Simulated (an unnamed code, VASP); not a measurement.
# TaN in two plane-wave programs, part 2 of 2

One calculation is typed for both programs; each brings its own data sets. How far apart do they land? The cell is generated by rule, not measured, and may not be a known phase. The cell is taken from a series of runs on this material, whose earlier steps may have relaxed, scaled, displaced or heated it; both programs get it as it stands.

VASP 6.6.1 and the unnamed code.

So far: Starting point; VASP: zone-centre phonons, PBEsol.

## 3. The unnamed code: zone-centre phonons, PBEsol

Level of this step: the unnamed code beside VASP: Kohn-Sham DFT, plane waves, PBEsol (unnamed code).

The unnamed code runs on its PAW soft_1 files.

The same cell, functional, mesh and smearing now go to the unnamed code, which takes its cutoff from its data sets.

input.yaml

```yaml
crystal:
  lattice:
    - [4.3746062201, 0.0, 0.0]
    - [0.0, 4.3746062201, 0.0]
    - [0.0, 0.0, 4.3746062201]
  atoms:
    - { symbol: "N", position: [0.5, 0.5, 0.5] }
    - { symbol: "N", position: [0.0, 0.0, 0.5] }
    - { symbol: "N", position: [0.0, 0.5, 0.0] }
    - { symbol: "N", position: [0.5, 0.0, 0.0] }
    - { symbol: Ta, position: [0.0, 0.0, 0.0] }
    - { symbol: Ta, position: [0.5, 0.5, 0.0] }
    - { symbol: Ta, position: [0.5, 0.0, 0.5] }
    - { symbol: Ta, position: [0.0, 0.5, 0.5] }
kpoints:
  mp_grid: { grid: [10, 10, 10] }
hamiltonian:
  xc: pbesol
  pseudopotentials: { kind: paw, paw: { folder: soft_1 }, xc_functional: pbe }
scf:
  occupations: { method: methfessel_paxton, width: 0.2 }
output:
  eigenvalues: true
phonons:
  method: dfpt
```

Started as:

```console
$ dft run input.yaml --threads 4 --pin off --max-ram 16384MiB --backend cpu --events-out ev --progress --plain --runs-dir out
```

Numbers of over 12 decimals in the logs are rounded to 6 here.

The log of the run:

```text
Engine: dft, aarch64-unknown-linux-gnu
Pseudopotentials: kind: paw
Pseudopotential: N, paw, valence charge 5, recommended cutoff 420 eV (normal), soft_1/N.paw
Pseudopotential: Ta, paw, valence charge 13, recommended cutoff 420 eV (normal), soft_1/Ta.paw
Functional definition: PBEsol
  exchange = pbesol_x
  correlation = pbesol_c
Crystal: 8 atoms, lattice volume = 83.718 Å³
Basis set: ecut = 420 eV, 1647 PW (Γ), exchange–correlation on 60×60×60 points (8 copies of the dense FFT grid, shifted against one another)
Bands: 44, of which v1, the nominal top of the filled ones, is band 36 counted from 1 (35 counted from 0)
Symmetry: 192 space group operations
k-points: 126 of 1000 (irreducible under 8 space group operations, time reversal used)
Non-local potential: N, projectors of the file, l = 0: 2, l = 1: 2, l = 2: 1
Non-local potential: Ta, projectors of the file, l = 0: 3, l = 1: 2, l = 2: 2, l = 3: 1
PAW form: soft (Blöchl's): semilocal exchange-correlation on the pseudo side does not see the compensation charge
PAW frozen core: N, regenerated for the run's functional, and the local potential with it (the file was generated under x = pbe(κ = 0.804, μ = 0.219515), c = pbe(β = 0.066725))
PAW frozen core: Ta, regenerated for the run's functional, and the local potential with it (the file was generated under x = pbe(κ = 0.804, μ = 0.219515), c = pbe(β = 0.066725))
PAW one-centre angular grid: N, 110 points (default); XC on 64 Gauss nodes
PAW one-centre angular grid: Ta, 590 points (default); XC on 64 Gauss nodes
Initial density: superposition of atomic densities (chi_scale 0.1, normalization cell, long waves kept (reshape's long-wave potential 0.00 eV rms))
Initial wavefunctions: pseudopotential atomic-orbital guess
Functional: x = pbesol(κ = 0.804, μ = 0.123457), c = pbesol(β = 0.046)
SCF iter   1: F=—  HF=-40752.278719 eV  |F-HF|=—  |Δ(HF+E_count)|=         —  Δρ=4.83e-2  dr2=1.91e0  ethr=3.10e-3  ⟨swp⟩=4.5  Hψ=20313  notcnv=0
preconditioner: auto → Kerker (q_TF=auto, 2.661 Å⁻¹)  [metal: Δε(μ)=0.011 eV  Ē_g=10.078 eV  σ=0.200 eV  W_gap=0.05  n_scr=26 (ndim 8)  ℏωp=25.7 eV  f_vac=0.000  D(μ)=2.85/eV (n_scr^D=18)]
SCF iter   2: F=—  HF=-40751.950104 eV  |F-HF|=—  |Δ(HF+E_count)|=   3.29e-1  S|Δr|=    0.00e0  Δρ=2.55e-2  dr2=2.41e-1  ethr=2.65e-3  ⟨swp⟩=2.0  Hψ=9209  notcnv=0  defer=205
SCF iter   3: F=—  HF=-40751.929936 eV  |F-HF|=—  |Δ(HF+E_count)|=   2.02e-2  S|Δr|=    0.00e0  Δρ=1.03e-2  dr2=3.88e-2  ethr=3.34e-4  ⟨swp⟩=1.0  Hψ=5332  notcnv=0  defer=205
SCF iter   4: F=—  HF=-40751.924684 eV  |F-HF|=—  |Δ(HF+E_count)|=   5.25e-3  S|Δr|=    0.00e0  Δρ=9.55e-4  dr2=7.16e-4  ethr=5.39e-5  ⟨swp⟩=1.1  Hψ=5558  notcnv=0  defer=205
SCF iter   5: F=—  HF=-40751.924652 eV  |F-HF|=—  |Δ(HF+E_count)|=   3.16e-5  S|Δr|=    0.00e0  Δρ=3.46e-4  dr2=1.08e-4  ethr=9.95e-7  ⟨swp⟩=2.0  Hψ=7831  notcnv=0  defer=205
SCF iter   6: F=—  HF=-40751.924625 eV  |F-HF|=—  |Δ(HF+E_count)|=   2.70e-5  S|Δr|=    0.00e0  Δρ=6.57e-5  dr2=3.55e-6  ethr=1.50e-7  ⟨swp⟩=2.0  Hψ=7674  notcnv=0  defer=205
SCF iter   7: F=—  HF=-40751.924612 eV  |F-HF|=—  |Δ(HF+E_count)|=   1.34e-5  S|Δr|=    0.00e0  Δρ=5.71e-6  dr2=2.07e-8  ethr=4.93e-9  ⟨swp⟩=2.0  Hψ=7986  notcnv=0  defer=205
SCF iter   8: F=—  HF=-40751.924612 eV  |F-HF|=—  |Δ(HF+E_count)|=  9.46e-11  S|Δr|=    0.00e0  Δρ=4.98e-7  dr2=1.07e-10  ethr=2.88e-11  ⟨swp⟩=2.1  Hψ=8556  notcnv=0  defer=205
SCF iter   9: F=-40751.924612 eV  HF=-40751.924612 eV  |F-HF|=7.28e-12  |Δ(HF+E_count)|=  2.18e-11  S|Δr|=    0.00e0  Δρ=4.25e-8  dr2=5.46e-13  ethr=1.00e-12  ⟨swp⟩=10.2  Hψ=27388  notcnv=0
SCF 1 converged in 9 iterations: F = -40751.924612 eV  dr2 = 5.46e-13
  greatest PAW one-centre occupation: 0.999 electrons in one spin orbital (limit 2), on the Ta atom at site 7 (counted from 0), in its partial waves of l = 0
DFPT response loops at Γ: preconditioner auto → Kerker (q_TF=auto, 2.661 Å⁻¹) (partly filled bands, converged f_vac=0.000); β = 1.00, the filter's whole step (`scf.mixing.beta` (0.50) is not read by the response loops under this deck's `scf.mixing.preconditioner`; to damp them name `kerker` or `kerker_dos`, under which they read `scf.mixing.beta`, and type it under 1.00, their step now; both keys bind the ground state too); Broyden in place of MSR1
SCF converged after 9 iterations
Stability not checked: this state was not tested for a lower state beside it, because cold or Methfessel-Paxton smearing, or corrected tetrahedra, fill the levels in a way that the test cannot read (fill_not_monotonic; see scf.lower_state_search)
Free energy (F): -40751.924612 eV
Harris-Foulkes:  -40751.924612 eV  (|F-HF|=7.28e-12)
Internal energy: -40751.924815 eV  (E = F + TS)
E sigma→0 (E₀):  -40751.924663 eV
Entropy (-TS):   0.000203 eV (0.025 meV/atom)
Fermi energy:    21.782319 eV
--- Per-component energies (eV) ---
  E_band       = -170.300806
  E_kinetic    = 2102.825072
  E_local      = -2239.082848  (includes V_loc(G=0)·N_el)
  E_nonlocal   = 105.963110
  E_hartree    = 802.083852
  E_xc         = -1517.556637
  E_vxc        = -1242.911635  (∫ρ·V_xc dr)
  E_paw        = -33218.912570  (= ΣΔE_a)
  E_vpaw       = -501.265737  (= ΣTr[D̂ρ^β])
  E_aug_tail   = 0.003558  (compensation charges beyond the density's cutoff)
  E_ewald      = -6788.215600
  E_core_change = 0.967246  (= ΣΔE_core)
  E_smearing   = 0.000203  (= −TS)
  E_closure    = 0.000000  (closes the sum)
  Σ components = -40751.924612   (vs F -40751.924612, Δ=0.00e0)
--- Band table (eV; the first three rows and the last of 126) ---
  k-point 0: bands = [... 32 lower, 17.9320, 17.9320, 17.9320, 19.6263, 19.6263, 19.6263, 21.8356, 21.8356, ... 4 higher]
  k-point 1: bands = [... 32 lower, 17.5588, 17.7409, 17.7409, 19.4961, 19.9496, 19.9496, 21.8785, 22.3576, ... 4 higher]
  k-point 2: bands = [... 32 lower, 17.4001, 18.3787, 18.3787, 19.1430, 20.6771, 20.6771, 22.0049, 22.9602, ... 4 higher]
  k-point 125: bands = [... 32 lower, 23.7574, 23.7574, 23.7574, 23.7574, 23.7574, 23.7574, 23.7574, 23.7574, ... 4 higher]
--- Phonons (Γ-DFPT): 2 representative perturbations + reference, on 126 of 1000 k-points (Σ response iterations 6) ---
  k mesh reduced under 8 symmetry operations, with k and −k counted as one. Each operation leaves every solved perturbation unchanged. A smaller set is not used because it would not reduce the number of displacements times k-points to solve
  ASR residual: 1.042e-4 → 0.000e0 eV/Å²; symmetrization residual: 2.116e-6 eV/Å²
  ASR residual per site (eV/Å²): 8.56e-5 8.56e-5 8.56e-5 8.56e-5 1.04e-4 1.04e-4 1.04e-4 1.04e-4
  Γ frequencies (cm⁻¹): -285.26 -285.26 -285.26 -73.15 -73.15 -73.15 -73.15 -73.15 -73.15 0.00 0.00 0.00 411.89 411.89 411.89 437.13 437.13 437.13 457.31 457.31 457.31 457.31 457.31 457.31
  non-analytic LO–TO correction: not included (Born effective charges unavailable; polar crystals: no LO–TO splitting at Γ)
```

It took 35 s on 4 threads of Arm Neoverse V2, shared host; peak memory 1.7 GiB.

## 4. Comparison

Known differences besides the potentials themselves: the data sets hold 72 valence electrons in the unnamed code (on its PAW soft_1 files) and 64 in VASP; the cutoff is 420 eV in the unnamed code and 600 eV in VASP; the unnamed code makes its cores anew for this functional, VASP keeps those of its PBE data sets. Total energies have different zeros and are not compared.

Compared:

| quantity | unnamed code | VASP | difference |
| --- | --- | --- | --- |
| optical mode 1 to 3 (imaginary, printed as negative) (cm⁻¹) | -285.3 | -286.2 | +0.9 |
| optical mode 4 to 9 (imaginary, printed as negative) (cm⁻¹) | -73.2 | -76.0 | +2.8 |
| optical mode 10 to 12 (cm⁻¹) | 411.9 | 412.1 | -0.06 % |
| optical mode 13 to 15 (cm⁻¹) | 437.1 | 442.0 | -1.11 % |
| optical mode 16 to 21 (cm⁻¹) | 457.3 | 460.2 | -0.63 % |

Modes are paired by rising frequency, not by their patterns, so a pair may set unlike modes beside each other; they are those without the splitting of longitudinal modes.

## 5. Summary of results

- r.m.s. difference of the optical zone-centre modes, each program's sorted by frequency (zone-centre phonons, PBEsol): 2.9 cm⁻¹
- difference in optical mode 13 to 15 (zone-centre phonons, PBEsol): -1.1 %

In words: The r.m.s. difference of the optical zone-centre modes, each program's sorted by frequency is 2.9 cm⁻¹ (zone-centre phonons, PBEsol). The data sets hold unlike numbers of valence electrons (72 in the unnamed code and 64 in VASP), so part of the differences may come from the potentials. Among the rows given in per cent, the largest difference of the zone-centre phonons, PBEsol pair is in optical mode 13 to 15, -1.1 %. How closely two codes agree says nothing of how well the functional describes the real material.

[Lines on the potential files, build, host, timing and source positions are cut from VASP's logs without a mark.]

[Logs are printed without paths, hosts, clocks, repeated set-up lines and the standing remarks that a program may print on its own settings, such as how far it seeks lower states.]

[Hosts, paths, dates, database ids (printed as entryN), source tags and the programs' standing remarks are cut or masked in the printed files.]

[VASP runs that did not converge can be left out without a line of their own.]
